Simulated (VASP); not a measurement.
# SnO2 in VASP: a series of runs

Aim: see how the results for SnO2 move with the level of theory and the settings. Levels: HSE06, PBE0. Tasks: single point.

All numbers are computed with VASP 6.6.1; they aren't measurements. Logs are shortened: lines on timing, memory, paths and dates and some standing lists are left out, and cuts for length are marked.

### Step 1. The cell of the first run

The cell holds a slab with vacuum, 3 atoms: a = 3.191 Å, b = 3.191 Å, c = 27.200 Å, α = 90.00°, β = 90.00°, γ = 120.00°.

### Step 2. Single point, HSE06

Contents of POSCAR:

```
SnO2
1.0
    3.1913106965      0.0000000000      0.0000000000
   -1.5956553482      2.7637561345      0.0000000000
    0.0000000000      0.0000000000     27.2000000000
Sn O
1 2
Direct
    0.0000000000      0.0000000000      0.5000000000
    0.3333333333      0.6666666667      0.5369635201
    0.6666666667      0.3333333333      0.4630364799
```

Contents of INCAR.step1:

```
SYSTEM = SnO2
  ALGO = Normal
  DIPOL = 0.5 0.5 0.500
  EDIFF = 1E-5
  ENCUT = 520
  GGA = PE
  IDIPOL = 3
  ISIF = 2
  ISMEAR = 0
  LASPH = .TRUE.
  LCHARG = .FALSE.
  LDIPOL = .TRUE.
  LREAL = .FALSE.
  LUSENCCL = .FALSE.
  LWAVE = .TRUE.
  NBANDS = 20
  NELM = 60
  PREC = Accurate
  SIGMA = 0.01
```

Contents of INCAR.step2:

```
SYSTEM = SnO2
  ALGO = Normal
  DIPOL = 0.5 0.5 0.500
  EDIFF = 1E-7
  ENCUT = 520
  GGA = PE
  HFSCREEN = 0.2079
  IDIPOL = 3
  ISIF = 2
  ISMEAR = 0
  ISTART = 1
  LASPH = .TRUE.
  LCHARG = .FALSE.
  LDIPOL = .TRUE.
  LHFCALC = .TRUE.
  LREAL = .FALSE.
  LUSENCCL = .FALSE.
  LWAVE = .FALSE.
  NBANDS = 20
  NELM = 60
  PREC = Accurate
  PRECFOCK = Normal
  SIGMA = 0.01
```

Contents of KPOINTS:

```
k-points
0
G
  6 6 1
  0 0 0
```

Potentials or basis: VASP PAW PBE potentials, release 64 (Sn_d, O).

Command:

```bash
> cat potpaw_PBE.64/Sn_d/POTCAR potpaw_PBE.64/O/POTCAR > POTCAR
> cp INCAR.step1 INCAR
> mpirun -np 1 vasp_std > vasp.out
> cp INCAR.step2 INCAR
> mpirun -np 1 vasp_std > vasp.out
```

OUTCAR:

```text
SYSTEM = SnO2
   EDIFF = 1E-7
   ENCUT = 520
   GGA = PE
   HFSCREEN = 0.2079
   ISIF = 2
   ISMEAR = 0
   ISTART = 1
   LASPH = .TRUE.
   LHFCALC = .TRUE.
   LREAL = .FALSE.
   NELM = 60
   PREC = Accurate
   PRECFOCK = Normal

 ion  position               nearest neighbor table
   1  0.000  0.000  0.500-   2 2.10   3 2.10   2 2.10   3 2.10   3 2.10   2 2.10
   2  0.333  0.667  0.537-   1 2.10   1 2.10   1 2.10
   3  0.667  0.333  0.463-   1 2.10   1 2.10   1 2.10

  LATTYP: Found a hexagonal cell.
 ALAT       =     3.1913106965
 C/A-ratio  =     8.5231438073

  Lattice vectors:

 A1 = (   3.1913106965,   0.0000000000,   0.0000000000)
 A2 = (  -1.5956553482,   2.7637561345,   0.0000000000)
 A3 = (   0.0000000000,   0.0000000000,  27.2000000000)

Analysis of symmetry for initial positions (statically):
=====================================================================
 Subroutine PRICEL returns:
 Original cell was already a primitive cell.

 Routine SETGRP: Setting up the symmetry group for a
 hexagonal supercell.

 Subroutine GETGRP returns: Found 12 space group operations
 (whereof 12 operations were pure point group operations)
 out of a pool of 24 trial point group operations.

The static configuration has the point symmetry D_3d.

Analysis of symmetry for dynamics (positions and initial velocities):
=====================================================================
 Subroutine PRICEL returns:
 Original cell was already a primitive cell.

 Routine SETGRP: Setting up the symmetry group for a
 hexagonal supercell.

 Subroutine GETGRP returns: Found 12 space group operations
 (whereof 12 operations were pure point group operations)
 out of a pool of 24 trial point group operations.

The dynamic configuration has the point symmetry D_3d.

 Subroutine INISYM returns: Found 12 space group operations
 (whereof 12 operations are pure point group operations),
 and found     1 'primitive' translations

----------------------------------------------------------------------------------------

                                     Primitive cell

  volume of cell :     239.9041

  direct lattice vectors                    reciprocal lattice vectors
     3.191310696  0.000000000  0.000000000     0.313350875  0.180913212 -0.000000000
    -1.595655348  2.763756134  0.000000000     0.000000000  0.361826424  0.000000000
     0.000000000  0.000000000 27.200000000     0.000000000 -0.000000000  0.036764706

  length of vectors
     3.191310696  3.191310696 27.200000000     0.361826424  0.361826424  0.036764706

  position of ions in fractional coordinates (direct lattice)
     0.000000000  0.000000000  0.500000000
     0.333333333  0.666666667  0.536963520
     0.666666667  0.333333333  0.463036480

  ion indices of the primitive-cell ions
   primitive index   ion index
                 1           1
                 2           2
                 3           3

----------------------------------------------------------------------------------------

 KPOINTS: k-points

Automatic generation of k-mesh.
 Grid dimensions read from file:
 generate k-points for:    6    6    1

 Generating k-lattice:

  Cartesian coordinates                     Fractional coordinates (reciprocal lattice)
     0.052225146  0.030152202 -0.000000000     0.166666667  0.000000000  0.000000000
     0.000000000  0.060304404  0.000000000     0.000000000  0.166666667  0.000000000
     0.000000000 -0.000000000  0.036764706     0.000000000  0.000000000  1.000000000

  Length of vectors
     0.060304404  0.060304404  0.036764706

  Shift w.r.t. Gamma in fractional coordinates (k-lattice)
     0.000000000  0.000000000  0.000000000

 Subroutine IBZKPT returns following result:
 ===========================================

 Found      7 irreducible k-points:

 Following reciprocal coordinates:
            Coordinates               Weight
  0.000000  0.000000  0.000000      1.000000
  0.166667  0.000000  0.000000      6.000000
  0.333333  0.000000  0.000000      6.000000
  0.500000  0.000000  0.000000      3.000000
  0.166667  0.166667  0.000000      6.000000
  0.333333  0.166667  0.000000     12.000000
  0.333333  0.333333  0.000000      2.000000
   k-points           NKPTS =      7   k-points in BZ     NKDIM =     36   number of bands    NBANDS=     20
   number of dos      NEDOS =    301   number of ions     NIONS =      3
   total plane-waves  NPLWV = 120960
   dimension x,y,z NGX =    24 NGY =   24 NGZ =  210
   dimension x,y,z NGXF=    48 NGYF=   48 NGZF=  420
   ions per type =               1   2
   NGX,Y,Z   is equivalent  to a cutoff of  12.50, 12.50, 12.84 a.u.
   NGXF,Y,Z  is equivalent  to a cutoff of  25.00, 25.00, 25.67 a.u.
 SYSTEM =  SnO2
   PREC   = accura    normal or accurate (medium, high low for compatibility)
   ISTART =      1    job   : 0-new  1-cont  2-samecut
   ICHARG =      0    charge: 1-file 2-atom 10-const
   ISPIN  =      1    spin polarized calculation?
   LNONCOLLINEAR =      F non collinear calculations
   LSORBIT =      F    spin-orbit coupling
   LASPH  =      T    aspherical Exc in radial PAW
   ENCUT  =  520.0 eV  38.22 Ry    6.18 a.u.   5.93  5.93 50.57*2*pi/ulx,y,z
   NELM   =     60;   NELMIN=  2; NELMDL=  0     # of ELM steps
   EDIFF  = 0.1E-06   stopping-criterion for ELM
   LREAL  =      F    real-space projection
   EDIFFG = 0.1E-05   stopping-criterion for IOM
   NSW    =      0    number of steps for IOM
   IBRION =     -1    ionic relax: 0-MD 1-quasi-New 2-CG
   NFREE  =      0    steps in history (QN), initial steepest desc. (CG)
   ISIF   =      2    stress and relaxation
   ISYM   =      3    0-nonsym 1-usesym 2-fastsym
   POTIM  = 0.5000    time-step for ionic-motion
   TEBEG  =    0.0;   TEEND  =   0.0 temperature during run
   PSTRESS=    0.0 pullay stress
   NELECT =      26.0000    total number of electrons
   NUPDOWN=      -1.0000    fix difference up-down
   EMIN   =  10.00;   EMAX   =-10.00  energy-range for DOS
   EFERMI =   0.00;   METHOD = LEGACY
   ISMEAR =     0;   SIGMA  =   0.01  broadening in eV -4-tet -1-fermi 0-gaus
   EFERMI_NEDOS =   21; number of points for ismear=-14 and -15
   IALGO  =     38    algorithm
   IMIX   =      1    mixing-type and parameters
     AMIX     =   0.40;   BMIX     =  1.00
     AMIX_MAG =   1.60;   BMIX_MAG =  1.00
  volume/ion in A,a.u.               =      79.97       539.65
  Fermi-wavevector in a.u.,A,eV,Ry     =   0.780525  1.474978  8.288927  0.609219
  Thomas-Fermi vector in A             =   1.883854
   LORBIT       =      0    0 simple, 1 ext, 2 COOP (PROOUT), +10 PAW based schemes
   GGA     = PE    functional components
   LHFCALC =     T    Hartree Fock is set to
   PRECFOCK=normal    Normal, Fast or Accurate (Low or Medium for compatibility)
   ENCUT4O =  -1.0   cutoff for four orbital integrals eV
   NKREDX  =     1    reduce k-point grid by
   NKREDY  =     1    reduce k-point grid by
   NKREDZ  =     1    reduce k-point grid by
   AEXX    =    0.2500 exact exchange contribution
   HFSCREEN=    0.2079 screening length (either q_TF or 0.3 A-1)
   HFSCREENC=   0.2079 screening length for correlation (either q_TF or 0.3 A-1)
   ENCUTFOCK=  -1.0 apply spherical cutoff to Coloumb kernel
   IVDW    =     0    specifies the selected vdW correction
   LEPSILON=     F    determine dielectric tensor
   LRPA    =     F    only Hartree local field effects (RPA)
 non-spin polarized calculation
 Gauss-broadening in eV      SIGMA  =   0.01
  energy-cutoff  :      520.00
  volume of cell :      239.90
 maximum number of plane-waves:      6522
 NGX is ok and might be reduce to    24
  NGX = 18; NGY = 18; NGZ =160

 number of electron      25.9999991 magnetization

 dipolmoment           0.000000      0.000000      0.000000 electrons x Angstroem

 Free energy of the ion-electron system (eV)
  ---------------------------------------------------
  ext. energy  EPLUGINS =         0.00000000
  ---------------------------------------------------
  free energy    TOTEN  =       -23.05662687 eV

  energy without entropy =      -23.05662687  energy(sigma->0) =      -23.05662687

 E-fermi :  -7.4194     XC(G=0):  -1.7112

 val. band max:       -7.5625085343   @ k =   0.3333   0.1667   0.0000
 cond. band min:      -3.1407597314   @ k =   0.0000   0.0000   0.0000
 fundamental gap:      4.4217488029
 Fermi energy:        -7.4194381974

 k-point     1 :       0.0000    0.0000    0.0000
  band No.  band energies     occupation
      1     -28.7957      2.00000
      2     -28.5063      2.00000
      3     -28.5063      2.00000
      4     -28.2537      2.00000
      5     -28.2537      2.00000
      6     -26.8880      2.00000
[... 12 lines left out ...]
     19       2.6843      0.00000
     20       3.2298      0.00000

 k-point     2 :       0.1667    0.0000    0.0000
  band No.  band energies     occupation
      1     -28.8281      2.00000
      2     -28.6182      2.00000
      3     -28.4538      2.00000
      4     -28.2958      2.00000
      5     -28.2465      2.00000
      6     -26.7059      2.00000
[... 12 lines left out ...]
     19       3.2426      0.00000
     20       3.6689      0.00000

 k-point     3 :       0.3333    0.0000    0.0000
  band No.  band energies     occupation
      1     -29.3018      2.00000
      2     -28.4239      2.00000
      3     -28.4033      2.00000
      4     -28.2928      2.00000
      5     -28.1732      2.00000
      6     -26.1574      2.00000
[... 12 lines left out ...]
     19       4.7238      0.00000
     20       4.9873      0.00000

 k-point     4 :       0.5000    0.0000    0.0000
  band No.  band energies     occupation
      1     -29.5027      2.00000
      2     -28.4212      2.00000
      3     -28.4023      2.00000
      4     -28.2159      2.00000
      5     -28.1101      2.00000
      6     -25.7598      2.00000
[... 12 lines left out ...]
     19       6.8189      0.00000
     20       6.9796      0.00000

 k-point     5 :       0.1667    0.1667    0.0000
  band No.  band energies     occupation
      1     -29.0917      2.00000
      2     -28.6443      2.00000
      3     -28.3562      2.00000
      4     -28.3260      2.00000
      5     -28.1975      2.00000
      6     -26.2332      2.00000
[... 12 lines left out ...]
     19       4.2128      0.00000
     20       4.3649      0.00000

 k-point     6 :       0.3333    0.1667    0.0000
  band No.  band energies     occupation
      1     -29.3390      2.00000
      2     -28.6580      2.00000
      3     -28.3703      2.00000
      4     -28.2620      2.00000
      5     -28.1695      2.00000
      6     -25.4428      2.00000
[... 12 lines left out ...]
     19       6.0371      0.00000
     20       6.3727      0.00000

 k-point     7 :       0.3333    0.3333    0.0000
  band No.  band energies     occupation
      1     -29.0771      2.00000
      2     -29.0771      2.00000
      3     -28.2739      2.00000
      4     -28.2739      2.00000
      5     -28.2534      2.00000
      6     -24.4175      2.00000
[... 12 lines left out ...]
     19       7.0843      0.00000
     20       7.0843      0.00000

------------------------ aborting loop because EDIFF is reached ----------------------------------------

 vacuum level on the upper side and lower side of the slab       (xc-potential included)        -0.003        -0.003

  FORCE on cell =-STRESS in cart. coord.  units (eV):
  Direction    XX          YY          ZZ          XY          YZ          ZX
  --------------------------------------------------------------------------------------
  -------------------------------------------------------------------------------------
  Total       -0.6611184     -0.6611184     -0.8355106     -0.0000000      0.0000000      0.0000000
  in kB       -4.4152177     -4.4152177     -5.5798797     -0.0000000      0.0000000      0.0000000
  external PRESSURE =      -4.8034383 kB  Pullay stress =       0.0000000 kB

 VOLUME and BASIS-vectors are now :
 -----------------------------------------------------------------------------
  energy-cutoff  :      520.00
  volume of cell :      239.90
      direct lattice vectors                 reciprocal lattice vectors
     3.191310696  0.000000000  0.000000000     0.313350875  0.180913212 -0.000000000
    -1.595655348  2.763756134  0.000000000     0.000000000  0.361826424  0.000000000
     0.000000000  0.000000000 27.200000000     0.000000000 -0.000000000  0.036764706

 POSITION                                       TOTAL-FORCE (eV/Angst)
 -----------------------------------------------------------------------------------
      0.00000      0.00000     13.60000         0.000000      0.000000      0.000000
     -0.00000      1.84250     14.60541        -0.000000      0.000000     -0.389774
      1.59566      0.92125     12.59459         0.000000      0.000000      0.389774
 -----------------------------------------------------------------------------------
    total drift:                               -0.000006     -0.000010      0.000008

  FREE ENERGIE OF THE ION-ELECTRON SYSTEM (eV)
  ---------------------------------------------------
  free  energy   TOTEN  =       -23.0566268688 eV

  energy  without entropy=      -23.0566268688  energy(sigma->0) =      -23.05662687

 vacuum level on the upper side and lower side of the slab         2.072         2.072
```

Run time: 7.1 min. Hardware: 1 × NVIDIA H100 80GB with 1 thread of Intel Xeon Platinum 8481C at 2.70GHz (Sapphire Rapids), shared host; peak memory 1.4 GiB.

What came out:

```yaml
Free_energy: -23.0566 eV
Largest_force: 0.390 eV/Å
Band_gap_on_the_k_mesh: 4.42 eV (least direct gap 4.99 eV)
```

Forces in eV/Å, atoms in the order of the input:
```
Sn   0.000  0.000  0.000
O    0.000  0.000 -0.390
O    0.000  0.000  0.390
```

Caveat: the PAW data sets were made with another functional, which shifts forces and pressure a little; spin-orbit coupling is left out, which moves the levels of the heavy elements.

[end of part 1 of 2]
